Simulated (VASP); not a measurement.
OSZICAR of a VASP run on Bi2Te3 (space group R-3m):

OSZICAR:
```
...
DAV:   7    -0.212693551653E+02    0.89264E-06   -0.12574E-05   156   0.266E-02    0.939E-03
DAV:   8    -0.212693538446E+02    0.13207E-05   -0.59191E-06   116   0.244E-02    0.526E-03
DAV:   9    -0.212693538149E+02    0.29699E-07   -0.57259E-07    56   0.510E-03
  19 F= -.21269354E+02 E0= -.21276144E+02  d E =-.305307E-01
       N       E                     dE             d eps       ncg     rms          rms(c)
DAV:   1    -0.212594563644E+02    0.98975E-02   -0.39404E+01   144   0.347E+01    0.119E+00
DAV:   2    -0.212896407512E+02   -0.30184E-01   -0.61812E-01   116   0.597E+00    0.541E-01
DAV:   3    -0.212848740325E+02    0.47667E-02   -0.41738E-02   144   0.175E+00    0.233E-01
DAV:   4    -0.212847742210E+02    0.99811E-04   -0.24195E-03   128   0.367E-01    0.140E-01
DAV:   5    -0.212847527947E+02    0.21426E-04   -0.99411E-05   156   0.684E-02    0.102E-01
DAV:   6    -0.212847302016E+02    0.22593E-04   -0.70400E-05   140   0.787E-02    0.133E-02
DAV:   7    -0.212847307661E+02   -0.56446E-06   -0.95968E-06   128   0.264E-02
  20 F= -.21284731E+02 E0= -.21292419E+02  d E =-.459077E-01
       N       E                     dE             d eps       ncg     rms          rms(c)
DAV:   1    -0.215795792810E+02   -0.29485E+00   -0.21169E+01   168   0.336E+01    0.347E+00
DAV:   2    -0.213271216193E+02    0.25246E+00   -0.68356E-01   136   0.818E+00    0.129E+00
DAV:   3    -0.212756117621E+02    0.51510E-01   -0.15572E-01   136   0.407E+00    0.342E-01
DAV:   4    -0.212737207118E+02    0.18911E-02   -0.13020E-02   156   0.998E-01    0.348E-01
DAV:   5    -0.212738129902E+02   -0.92278E-04   -0.64655E-04   136   0.241E-01    0.171E-01
DAV:   6    -0.212738291252E+02   -0.16135E-04   -0.15895E-04   152   0.814E-02    0.268E-02
DAV:   7    -0.212738261651E+02    0.29601E-05   -0.15870E-05   136   0.218E-02    0.999E-03
DAV:   8    -0.212738262336E+02   -0.68536E-07   -0.11963E-06    68   0.675E-03
  21 F= -.21273826E+02 E0= -.21280735E+02  d E =0.109045E-01
       N       E                     dE             d eps       ncg     rms          rms(c)
DAV:   1    -0.214158014055E+02   -0.14198E+00   -0.99925E+00   168   0.259E+01    0.215E+00
DAV:   2    -0.213123114696E+02    0.10349E+00   -0.26765E-01   136   0.546E+00    0.830E-01
DAV:   3    -0.212898225031E+02    0.22489E-01   -0.71898E-02   136   0.269E+00    0.238E-01
DAV:   4    -0.212891486487E+02    0.67385E-03   -0.43435E-03   152   0.576E-01    0.254E-01
DAV:   5    -0.212891522402E+02   -0.35915E-05   -0.20946E-04   136   0.132E-01    0.139E-01
DAV:   6    -0.212891519700E+02    0.27019E-06   -0.85833E-05   136   0.589E-02    0.160E-02
DAV:   7    -0.212891506460E+02    0.13240E-05   -0.63156E-06   128   0.151E-02    0.489E-03
DAV:   8    -0.212891507583E+02   -0.11230E-06   -0.10311E-06    64   0.583E-03
  22 F= -.21289151E+02 E0= -.21296525E+02  d E =-.441999E-02
       N       E                     dE             d eps       ncg     rms          rms(c)
DAV:   1    -0.212982828992E+02   -0.91323E-02   -0.86157E-01   124   0.545E+00    0.546E-01
DAV:   2    -0.212939687960E+02    0.43141E-02   -0.33653E-02   124   0.147E+00    0.307E-01
DAV:   3    -0.212910720463E+02    0.28967E-02   -0.51477E-03   152   0.620E-01    0.118E-01
DAV:   4    -0.212909064169E+02    0.16563E-03   -0.97333E-04   156   0.280E-01    0.352E-02
DAV:   5    -0.212909049637E+02    0.14531E-05   -0.10648E-04   116   0.866E-02    0.223E-02
DAV:   6    -0.212909044177E+02    0.54605E-06   -0.65279E-06   144   0.199E-02
  23 F= -.21290904E+02 E0= -.21297966E+02  d E =-.175366E-02
       N       E                     dE             d eps       ncg     rms          rms(c)
DAV:   1    -0.212909321050E+02   -0.27141E-04   -0.24484E-03   124   0.294E-01    0.295E-02
DAV:   2    -0.212909195600E+02    0.12545E-04   -0.95935E-05   140   0.951E-02    0.165E-02
DAV:   3    -0.212909113033E+02    0.82567E-05   -0.14065E-05   160   0.397E-02    0.614E-03
DAV:   4    -0.212909107875E+02    0.51579E-06   -0.21509E-06    64   0.130E-02
  24 F= -.21290911E+02 E0= -.21297966E+02  d E =-.176003E-02
       N       E                     dE             d eps       ncg     rms          rms(c)
DAV:   1    -0.212912243238E+02   -0.31302E-03   -0.25227E-02   136   0.105E+00    0.729E-02
DAV:   2    -0.212911762587E+02    0.48065E-04   -0.90109E-04   124   0.228E-01    0.398E-02
DAV:   3    -0.212911527548E+02    0.23504E-04   -0.66337E-05   144   0.776E-02    0.183E-02
DAV:   4    -0.212911487336E+02    0.40212E-05   -0.16709E-05   152   0.371E-02    0.558E-03
DAV:   5    -0.212911486218E+02    0.11175E-06   -0.68526E-07    56   0.732E-03
  25 F= -.21291149E+02 E0= -.21298142E+02  d E =-.237834E-03
       N       E                     dE             d eps       ncg     rms          rms(c)
DAV:   1    -0.212915681961E+02   -0.41946E-03   -0.89387E-02   136   0.198E+00    0.138E-01
DAV:   2    -0.212913973344E+02    0.17086E-03   -0.31960E-03   124   0.430E-01    0.750E-02
DAV:   3    -0.212913135540E+02    0.83780E-04   -0.23551E-04   144   0.146E-01    0.344E-02
DAV:   4    -0.212912991034E+02    0.14451E-04   -0.59317E-05   152   0.701E-02    0.107E-02
DAV:   5    -0.212912987234E+02    0.37999E-06   -0.27162E-06    76   0.139E-02
  26 F= -.21291299E+02 E0= -.21298178E+02  d E =-.387936E-03
       N       E                     dE             d eps       ncg     rms          rms(c)
DAV:   1    -0.212916494329E+02   -0.35033E-03   -0.18281E-02   156   0.103E+00    0.904E-02
DAV:   2    -0.212914761184E+02    0.17331E-03   -0.55443E-04   128   0.240E-01    0.398E-02
DAV:   3    -0.212914305077E+02    0.45611E-04   -0.14265E-04   136   0.121E-01    0.154E-02
DAV:   4    -0.212914292859E+02    0.12217E-05   -0.10042E-05   128   0.251E-02    0.112E-02
DAV:   5    -0.212914291053E+02    0.18063E-06   -0.55661E-07    56   0.807E-03
  27 F= -.21291429E+02 E0= -.21298256E+02  d E =-.130382E-03
       N       E                     dE             d eps       ncg     rms          rms(c)
DAV:   1    -0.212930351518E+02   -0.16059E-02   -0.13577E-01   156   0.279E+00    0.248E-01
DAV:   2    -0.212917553183E+02    0.12798E-02   -0.41055E-03   128   0.647E-01    0.106E-01
DAV:   3    -0.212914183726E+02    0.33695E-03   -0.10604E-03   136   0.331E-01    0.438E-02
DAV:   4    -0.212914102011E+02    0.81715E-05   -0.69662E-05   168   0.657E-02    0.345E-02
DAV:   5    -0.212914089166E+02    0.12845E-05   -0.43756E-06   112   0.212E-02    0.188E-02
DAV:   6    -0.212914087613E+02    0.15527E-06   -0.18265E-06    64   0.130E-02
  28 F= -.21291409E+02 E0= -.21298105E+02  d E =-.110038E-03
       N       E                     dE             d eps       ncg     rms          rms(c)
DAV:   1    -0.212919243206E+02   -0.51540E-03   -0.36573E-02   152   0.146E+00    0.128E-01
DAV:   2    -0.212915813136E+02    0.34301E-03   -0.10960E-03   124   0.339E-01    0.550E-02
DAV:   3    -0.212914904352E+02    0.90878E-04   -0.28856E-04   140   0.171E-01    0.216E-02
DAV:   4    -0.212914884007E+02    0.20345E-05   -0.22862E-05   152   0.375E-02    0.177E-02
DAV:   5    -0.212914881092E+02    0.29145E-06   -0.15234E-06    60   0.115E-02
  29 F= -.21291488E+02 E0= -.21298249E+02  d E =-.189386E-03
       N       E                     dE             d eps       ncg     rms          rms(c)
DAV:   1    -0.212914978387E+02   -0.94380E-05   -0.91339E-04   156   0.232E-01    0.202E-02
DAV:   2    -0.212914893593E+02    0.84794E-05   -0.26303E-05   128   0.516E-02    0.894E-03
DAV:   3    -0.212914871134E+02    0.22459E-05   -0.68992E-06    96   0.270E-02    0.335E-03
DAV:   4    -0.212914870811E+02    0.32268E-07   -0.77027E-07    56   0.728E-03
  30 F= -.21291487E+02 E0= -.21298259E+02  d E =-.188358E-03
       N       E                     dE             d eps       ncg     rms          rms(c)
DAV:   1    -0.212914884046E+02   -0.12912E-05   -0.59166E-05   164   0.586E-02    0.518E-03
DAV:   2    -0.212914878328E+02    0.57182E-06   -0.15842E-06    56   0.138E-02
  31 F= -.21291488E+02 E0= -.21298257E+02  d E =-.189109E-03
       N       E                     dE             d eps       ncg     rms          rms(c)
DAV:   1    -0.212914897832E+02   -0.13786E-05   -0.12092E-04   156   0.818E-02    0.758E-03
DAV:   2    -0.212914885035E+02    0.12797E-05   -0.36747E-06   100   0.198E-02    0.347E-03
DAV:   3    -0.212914881571E+02    0.34636E-06   -0.12037E-06    56   0.113E-02
  32 F= -.21291488E+02 E0= -.21298253E+02  d E =-.189434E-03
       N       E                     dE             d eps       ncg     rms          rms(c)
DAV:   1    -0.212915018898E+02   -0.13386E-04   -0.22139E-03   120   0.251E-01    0.119E-02
DAV:   2    -0.212915062402E+02   -0.43504E-05   -0.83768E-05   124   0.665E-02    0.694E-03
DAV:   3    -0.212915048615E+02    0.13787E-05   -0.55394E-06    92   0.212E-02    0.286E-03
DAV:   4    -0.212915048237E+02    0.37832E-07   -0.10252E-06    56   0.923E-03
  33 F= -.21291505E+02 E0= -.21298273E+02  d E =-.166666E-04
       N       E                     dE             d eps       ncg     rms          rms(c)
DAV:   1    -0.212915121275E+02   -0.72660E-05   -0.19902E-02   120   0.753E-01    0.364E-02
DAV:   2    -0.212915499739E+02   -0.37846E-04   -0.75665E-04   132   0.200E-01    0.216E-02
DAV:   3    -0.212915370025E+02    0.12971E-04   -0.52452E-05   140   0.651E-02    0.102E-02
DAV:   4    -0.212915366232E+02    0.37926E-06   -0.65994E-06   100   0.222E-02
  34 F= -.21291537E+02 E0= -.21298314E+02  d E =-.484661E-04
```

Task: Which electronic solver shows in the log?

Result: It is blocked Davidson (ALGO = Normal, or the opening steps of other solvers). The INCAR had ALGO = Normal.

Task: Can the final energy be trusted as converged?

Result: Only within its own settings: the run met its stopping criteria, which doesn't show that the energy is converged in k-mesh or cut-off. It stopped with EDIFF = 1E-6, NELM = 100, NSW = 50 and EDIFFG = -0.01 after 34 ionic steps (LDA (Ceperley-Alder, Perdew-Zunger), plane waves, VASP's LDA PAW potentials (set 64)). At this cut-off the stress carries a Pulay error, which pulls relaxed volumes low.  Energy and stress use the plane-wave basis of the starting cell.

The structure comes from a computed database's Bi2Te3 entry; how it stands against other phases isn't given here. This run relaxes it, and the cell shrinks from 168.7 to 154.9 Å³ as the van der Waals gap between the layers closes. The final energy is thus that of a collapsed structure, not of the usual layered Bi2Te3. Symmetry was kept, so distortions that lower it aren't found. The k-mesh is coarse (spacing up to 0.81 per Å, 2π included), so the numbers may not be converged in it. The run is one of a series of settings (EDIFFG = -0.01, ENCUT = 240, IBRION = 2, ISIF = 3, ISMEAR = 1, NSW = 50, SIGMA = 0.272, KPOINTS 2×2×2 Γ-centred mesh shifted by (0.5, 0.5, 0.5) against the base run), some of them coarse on purpose.
